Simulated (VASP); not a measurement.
Computed with PBE GGA, VASP's PBE PAW potentials (set 64) (plane waves; VASP).

VASP input:

**KPOINTS**
```
Automatic mesh
0
gamma
 9 9 9
0 0 0
```

**INCAR**
```
SYSTEM = Na
PREC = Accurate
ENCUT = 300
EDIFF = 1E-6
NELM = 100
ALGO = Normal
LREAL = .FALSE.
LASPH = .TRUE.
ISMEAR = 0
SIGMA = 0.1
GGA = PE
LWAVE = .FALSE.
LCHARG = .FALSE.
ISIF = 2
```

POSCAR:
```
Na
3.6154830
 -0.5773502461   0.5773502461   0.5773502461
  0.5773502461  -0.5773502461   0.5773502461
  0.5773502461   0.5773502461  -0.5773502461
Na
1
Cartesian
  0.0000000000   0.0000000000   0.0000000000
```

POTCAR, in this order: Na_pv (PBE.64 set). Program: vasp_std.

The resulting files:

OUTCAR:
```
 ion  position               nearest neighbor table
   1  0.000  0.000  0.000-
  LATTYP: Found a body centered cubic cell.
 ALAT       =     4.1748000000
 Subroutine PRICEL returns:
 Original cell was already a primitive cell.
 Subroutine GETGRP returns: Found 48 space group operations
The static configuration has the point symmetry O_h .
The dynamic configuration has the point symmetry O_h .
 Subroutine INISYM returns: Found 48 space group operations
 Subroutine IBZKPT returns following result:
 Found     35 irreducible k-points:

 Following reciprocal coordinates:
            Coordinates               Weight
  0.000000  0.000000  0.000000      1.000000
  0.111111  0.000000  0.000000     12.000000
  0.222222  0.000000  0.000000     12.000000
  0.333333  0.000000  0.000000     12.000000
  0.444444  0.000000  0.000000     12.000000
  0.111111  0.111111  0.000000     24.000000
  0.222222  0.111111 -0.000000     48.000000
  0.333333  0.111111  0.000000     48.000000
  0.444444  0.111111  0.000000     24.000000
  0.222222  0.222222  0.000000     24.000000
  0.333333  0.222222  0.000000     48.000000
  0.333333  0.333333  0.000000      8.000000
  0.111111  0.111111  0.111111      8.000000
  0.222222  0.111111  0.111111     24.000000
  0.333333  0.111111  0.111111     24.000000
 -0.111111  0.111111  0.111111      6.000000
  0.222222  0.222222  0.111111     24.000000
  0.333333  0.222222  0.111111     24.000000
 -0.222222  0.222222  0.111111     24.000000
 -0.333333  0.333333  0.111111     24.000000
 -0.222222  0.333333  0.111111     24.000000
 -0.444444  0.444444  0.111111     24.000000
 -0.333333  0.444444  0.111111     48.000000
 -0.444444 -0.444444  0.111111     24.000000
 -0.333333 -0.444444  0.111111     24.000000
  0.222222  0.222222  0.222222      8.000000
 -0.222222  0.222222  0.222222      6.000000
 -0.333333  0.333333  0.222222     24.000000
 -0.444444  0.444444  0.222222     24.000000
 -0.333333  0.444444  0.222222     24.000000
 -0.444444 -0.444444  0.222222     24.000000
 -0.333333  0.333333  0.333333      6.000000
 -0.444444  0.444444  0.333333     24.000000
 -0.444444 -0.444444  0.333333      8.000000
 -0.444444  0.444444  0.444444      6.000000
   k-points           NKPTS =     35   k-points in BZ     NKDIM =     35   number of bands    NBANDS=      7
   number of dos      NEDOS =    301   number of ions     NIONS =      1
   total plane-waves  NPLWV =   8000
   dimension x,y,z NGX =    20 NGY =   20 NGZ =   20
   dimension x,y,z NGXF=    40 NGYF=   40 NGZF=   40
   ions per type =               1
   PREC   = accura    normal or accurate (medium, high low for compatibility)
   ISTART =      0    job   : 0-new  1-cont  2-samecut
   ICHARG =      2    charge: 1-file 2-atom 10-const
   ISPIN  =      1    spin polarized calculation?
   LNONCOLLINEAR =      F non collinear calculations
   LSORBIT =      F    spin-orbit coupling
   INIWAV =      1    electr: 0-lowe 1-rand  2-diag
   ENCUT  =  300.0 eV  22.05 Ry    4.70 a.u.   5.11  5.11  5.11*2*pi/ulx,y,z
   NELM   =    100;   NELMIN=  2; NELMDL= -5     # of ELM steps
   EDIFF  = 0.1E-05   stopping-criterion for ELM
   LREAL  =      F    real-space projection
   NLSPLINE    = F    spline interpolate recip. space projectors
   LMAXMIX     =    2 max onsite mixed and CHGCAR
   VOSKOWN=      0    Vosko Wilk Nusair interpolation
   EDIFFG = 0.1E-04   stopping-criterion for IOM
   NSW    =      0    number of steps for IOM
   NBLOCK =      1;   KBLOCK =      1    inner block; outer block
   IBRION =     -1    ionic relax: 0-MD 1-quasi-New 2-CG
   NFREE  =      0    steps in history (QN), initial steepest desc. (CG)
...
```

### OSZICAR
```
       N       E                     dE             d eps       ncg     rms          rms(c)
DAV:   1     0.151942253066E+02    0.15194E+02   -0.32800E+03   504   0.574E+02
DAV:   2    -0.101477907036E+01   -0.16209E+02   -0.16209E+02   511   0.126E+02
DAV:   3    -0.131579679517E+01   -0.30102E+00   -0.30102E+00   679   0.233E+01
DAV:   4    -0.131828133270E+01   -0.24845E-02   -0.24845E-02   616   0.174E+00
DAV:   5    -0.131830686958E+01   -0.25537E-04   -0.25537E-04   595   0.149E-01    0.219E-01
DAV:   6    -0.131808933164E+01    0.21754E-03   -0.46647E-04   609   0.327E-01    0.145E-01
DAV:   7    -0.131789394665E+01    0.19538E-03   -0.10100E-03   546   0.399E-01    0.126E-02
DAV:   8    -0.131788989201E+01    0.40546E-05   -0.30135E-05   623   0.117E-01    0.373E-03
DAV:   9    -0.131788980756E+01    0.84454E-07   -0.57147E-07   308   0.143E-02
   1 F= -.13178898E+01 E0= -.13168964E+01  d E =-.198678E-02
```

OUTCAR:
```
------------------------ aborting loop because EDIFF is reached ----------------------------------------
  FORCE on cell =-STRESS in cart. coord.  units (eV):
  Direction    XX          YY          ZZ          XY          YZ          ZX
  --------------------------------------------------------------------------------------
  Total        0.0064746      0.0064746      0.0064746      0.0000000      0.0000000      0.0000000
  in kB        0.2851302      0.2851302      0.2851302      0.0000000      0.0000000      0.0000000
  external PRESSURE =       0.2851302 kB  Pullay stress =       0.0000000 kB
  volume of cell :       36.38
      direct lattice vectors                 reciprocal lattice vectors
    -2.087400000  2.087400000  2.087400000     0.000000000  0.239532433  0.239532433
     2.087400000 -2.087400000  2.087400000     0.239532433  0.000000000  0.239532433
     2.087400000  2.087400000 -2.087400000     0.239532433  0.239532433  0.000000000
 POSITION                                       TOTAL-FORCE (eV/Angst)
 -----------------------------------------------------------------------------------
      0.00000      0.00000      0.00000        -0.000000     -0.000000      0.000000
 -----------------------------------------------------------------------------------
    total drift:                                0.000000     -0.000000      0.000000
  FREE ENERGIE OF THE ION-ELECTRON SYSTEM (eV)
  ---------------------------------------------------
  free  energy   TOTEN  =        -1.3178898076 eV

  energy  without entropy=       -1.3159030262  energy(sigma->0) =       -1.31689642
```
(Selected blocks of OUTCAR.)

OUTCAR:
```
 val. band max:        0.2712205343   @ k =  -0.3333   0.4444   0.1111

 cond. band min:       0.4713072443   @ k =   0.4444   0.0000   0.0000


 Fermi energy:         0.3588173573

 k-point     1 :       0.0000    0.0000    0.0000
  band No.  band energies     occupation
      1     -24.4916      2.00000
      2     -24.4916      2.00000
      3     -24.4916      2.00000
      4      -2.9356      2.00000
      5      12.2366      0.00000
      6      12.2368      0.00000
      7      12.2368      0.00000

 k-point     2 :       0.1111    0.0000    0.0000
  band No.  band energies     occupation
      1     -24.4960      2.00000
      2     -24.4931      2.00000
      3     -24.4916      2.00000
      4      -2.7153      2.00000
      5       9.9868      0.00000
      6      11.1664      0.00000
      7      11.5576      0.00000

 k-point     3 :       0.2222    0.0000    0.0000
  band No.  band energies     occupation
      1     -24.5073      2.00000
      2     -24.4968      2.00000
      3     -24.4915      2.00000
      4      -2.0601      2.00000
      5       7.1338      0.00000
      6       9.9636      0.00000
      7      10.6621      0.00000

 k-point     4 :       0.3333    0.0000    0.0000
  band No.  band energies     occupation
      1     -24.5200      2.00000
      2     -24.5011      2.00000
      3     -24.4914      2.00000
      4      -0.9865      2.00000
      5       4.5827      0.00000
      6       9.1357      0.00000
      7      10.0294      0.00000

 k-point     5 :       0.4444    0.0000    0.0000
  band No.  band energies     occupation
      1     -24.5283      2.00000
      2     -24.5040      2.00000
      3     -24.4914      2.00000
      4       0.4713      0.11164
      5       2.3874      0.00000
      6       8.7184      0.00000
      7       9.7099      0.00000

 k-point     6 :       0.1111    0.1111    0.0000
  band No.  band energies     occupation
      1     -24.5038      2.00000
...
```

At this cut-off the stress carries a Pulay error, which pulls relaxed volumes low.

The structure is bcc Na, with the lattice of a typed cell scaled by 0.98. The cell was not relaxed at this level.
